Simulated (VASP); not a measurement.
Here is a VASP 6.6.1 calculation.

File INCAR:

```
PREC = Accurate
ENCUT = 520
EDIFF = 1E-6
ISMEAR = 0
SIGMA = 0.2
LREAL = F
LASPH = T
NELM = 80
ALGO = Fast
ISIF = 2
LWAVE = F
LCHARG = F
GGA = PE
NBANDS = 47
```

KPOINTS

```
Automatic mesh
0
Gamma
  6 6 2
```

Contents of POSCAR:

```
Zr2Si2C
1.0
    4.5170717425     -0.0119704081     -0.3821645896
    0.0082992126      3.1830132248     -0.0035771574
   -1.2381670581      0.0146876608     10.9174203011
Zr Si C
4 4 2
Direct
   -0.0789494502      0.5000334615      0.3866958292
    0.9210548287      0.5000376442      0.8867007218
    0.5336080096      0.9999671167      0.1227100600
    0.5335941300      0.9999717643      0.6227031881
    0.0404478611      0.4999659115      0.1361403308
    0.0404288944      0.4999701840      0.6361367702
    0.4261147105      1.0000236442      0.3677295748
    0.4261186480      1.0000208225      0.8677328549
    0.0787885213      0.0000026612      0.2367257970
    0.0787938465      1.0000067899      0.7367248732
```

Potentials or basis: VASP PAW PBE potentials, release 64 (Zr_sv, Si, C).

Launch:

```bash
$ cat potpaw_PBE.64/Zr_sv/POTCAR potpaw_PBE.64/Si/POTCAR potpaw_PBE.64/C/POTCAR > POTCAR
$ mpirun -np 1 vasp_std > vasp.out
```

(1) Predict the pressure.

(2) What does it give for the band gap on the k mesh?

(3) Predict the largest force.

Results:

(1) 0.0 GPa.

(2) zero (bands 36 and 37 overlap by 0.47 eV).

(3) 0.020 eV/Å.

Run time: the PBE single point behind this (10 atoms in its input) took 11 min on one MPI rank of virtual AMD Turin. The host was shared with other jobs.
